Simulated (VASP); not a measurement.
VASP ran on this input.

### INCAR
```
SYSTEM = KBr
PREC = Accurate
ENCUT = 400
EDIFF = 1E-6
NELM = 100
ALGO = Normal
LREAL = .FALSE.
LASPH = .TRUE.
ISMEAR = 0
SIGMA = 0.05
GGA = PE
LMAXMIX = 4
LWAVE = .FALSE.
LCHARG = .FALSE.
ISIF = 2
IBRION = 2
NSW = 2
EDIFFG = -0.01
```

### KPOINTS
```
Automatic mesh
0
Gamma
5 5 5
0 0 0
```

File POSCAR:
```
KBr
1
    0.0000000000     3.3000000000     3.3000000000
    3.3000000000     0.0000000000     3.3000000000
    3.3000000000     3.3000000000     0.0000000000
K Br
1 1
Direct
 -0.0106060606   0.0106060606   0.0257575758
  0.5000000000   0.5000000000   0.5000000000
```

POTCAR, in this order: K_sv Br (PBE.64 set). Program: vasp_std.

What VASP printed:

standard output:
```
 POSCAR found type information on POSCAR K Br
 POSCAR found :  2 types and       2 ions
 Reading from existing POTCAR
 Reading from existing POTCAR
 LDA part: xc-table for (Slater+PW92), standard interpolation
 POSCAR, INCAR and KPOINTS ok, starting setup
 WAVECAR not read
 entering main loop
       N       E                     dE             d eps       ncg     rms          rms(c)
DAV:   1     0.811302444354E+02    0.81130E+02   -0.60372E+03   936   0.938E+02
DAV:   2    -0.105578400765E+01   -0.82186E+02   -0.78538E+02  1212   0.233E+02
DAV:   3    -0.612331231520E+01   -0.50675E+01   -0.50446E+01  1248   0.527E+01
DAV:   4    -0.637684192837E+01   -0.25353E+00   -0.25333E+00  1608   0.994E+00
DAV:   5    -0.637840973157E+01   -0.15678E-02   -0.15678E-02  1248   0.884E-01    0.317E+00
DAV:   6    -0.620517336608E+01    0.17324E+00   -0.28372E-01  1152   0.279E+00    0.231E+00
DAV:   7    -0.619358982112E+01    0.11584E-01   -0.13822E-01  1208   0.216E+00    0.107E+00
DAV:   8    -0.620291968189E+01   -0.93299E-02   -0.15831E-02  1260   0.103E+00    0.134E-01
DAV:   9    -0.620347536481E+01   -0.55568E-03   -0.58118E-04  1236   0.167E-01    0.848E-02
DAV:  10    -0.620396949062E+01   -0.49413E-03   -0.58491E-04  1108   0.168E-01    0.183E-02
DAV:  11    -0.620397545746E+01   -0.59668E-05   -0.19090E-05  1304   0.299E-02    0.559E-03
DAV:  12    -0.620397821755E+01   -0.27601E-05   -0.31430E-06  1136   0.148E-02    0.534E-03
DAV:  13    -0.620397822375E+01   -0.61996E-08   -0.50399E-07   908   0.451E-03
   1 F= -.62039782E+01 E0= -.62039782E+01  d E =-.620398E+01
 bond charge predicted
       N       E                     dE             d eps       ncg     rms          rms(c)
DAV:   1    -0.620587689658E+01   -0.18987E-02   -0.23344E-01   936   0.368E+00    0.117E-01
DAV:   2    -0.620650700068E+01   -0.63010E-03   -0.68521E-03  1212   0.727E-01    0.430E-02
DAV:   3    -0.620650289086E+01    0.41098E-05   -0.16457E-04  1464   0.880E-02    0.307E-02
DAV:   4    -0.620649573365E+01    0.71572E-05   -0.26071E-05  1224   0.441E-02    0.131E-02
DAV:   5    -0.620649644261E+01   -0.70895E-06   -0.53800E-06  1152   0.166E-02
   2 F= -.62064964E+01 E0= -.62064964E+01  d E =-.251822E-02
 ZBRENT: can't locate minimum, use default step
 trial-energy change:   -0.002518  1 .order   -0.002514   -0.002697   -0.002332
```

OUTCAR:
```
------------------------ aborting loop because EDIFF is reached ----------------------------------------
  FORCE on cell =-STRESS in cart. coord.  units (eV):
  Direction    XX          YY          ZZ          XY          YZ          ZX
  --------------------------------------------------------------------------------------
  Total        0.4266171      0.3398887      0.3215329     -0.0108176      0.0000000      0.0000000
  in kB        9.5099240      7.5766206      7.1674428     -0.2411405      0.0000000      0.0000000
  external PRESSURE =       8.0846625 kB  Pullay stress =       0.0000000 kB
  volume of cell :       71.87
      direct lattice vectors                 reciprocal lattice vectors
     0.000000000  3.300000000  3.300000000    -0.151515152  0.151515152  0.151515152
     3.300000000  0.000000000  3.300000000     0.151515152 -0.151515152  0.151515152
     3.300000000  3.300000000  0.000000000     0.151515152  0.151515152 -0.151515152
  FREE ENERGIE OF THE ION-ELECTRON SYSTEM (eV)
  ---------------------------------------------------
  free  energy   TOTEN  =        -6.2064964426 eV

  energy  without entropy=       -6.2064964426  energy(sigma->0) =       -6.20649644
```
(Selected blocks of OUTCAR.)

### Question
Read input and log: which fault does this run have?
A) POTCAR lists the elements in another order than POSCAR
B) LEPSILON was set with a meta-GGA
C) molecular dynamics (IBRION = 0) was asked for without POTIM
D) NSW is too small for the relaxation to finish

### Answer
D, NSW is too small for the relaxation to finish. Convergence was not reached. Against the sound run, the energy per atom (σ→0) rises by 0.004 eV/atom; the pressure increases by 0.07 GPa; the band gap hardly moves.

To mend it, set NSW = 40.

The mended run (PBE GGA, plane waves, VASP's PBE PAW potentials (set 64)) converges, and its OSZICAR ends with
```
   5 F= -.62146668E+01 E0= -.62146668E+01  d E =-.106885E-01
```

The compound is KBr in the rock salt structure. In the starting cell atoms are displaced from their ideal sites.
